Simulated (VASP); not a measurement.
```xyz
3
Lattice="0.0000 2.9760 2.9760 2.9760 0.0000 2.9760 2.9760 2.9760 0.0000" Properties=species:S:1:pos:R:3 pbc="T T T"
Li     4.4951     4.5069     4.4698
Li     1.4677     1.4829     1.5618
Se    -0.0106    -0.0377    -0.0795
```

The numbers are results of PBE GGA, VASP's PBE PAW potentials (set 64) (plane waves; VASP), not measurements. Run with 400 eV cut-off, 5×5×5 Γ-centred mesh shifted by (0.5, 0.5, 0.5), Gaussian smearing of 0.010 eV, potentials Li_sv Se.

Task: Predict the energy per atom (σ→0), largest force.

Result: 
```json
{
  "energy per atom (σ→0)": "-3.713 eV/atom",
  "largest_force": "0.534 eV/Å"
}
```

The structure comes from a computed database's Li2Se entry; how it stands against other phases isn't given here. The cell was not relaxed at this level, atoms are displaced from their ideal sites.
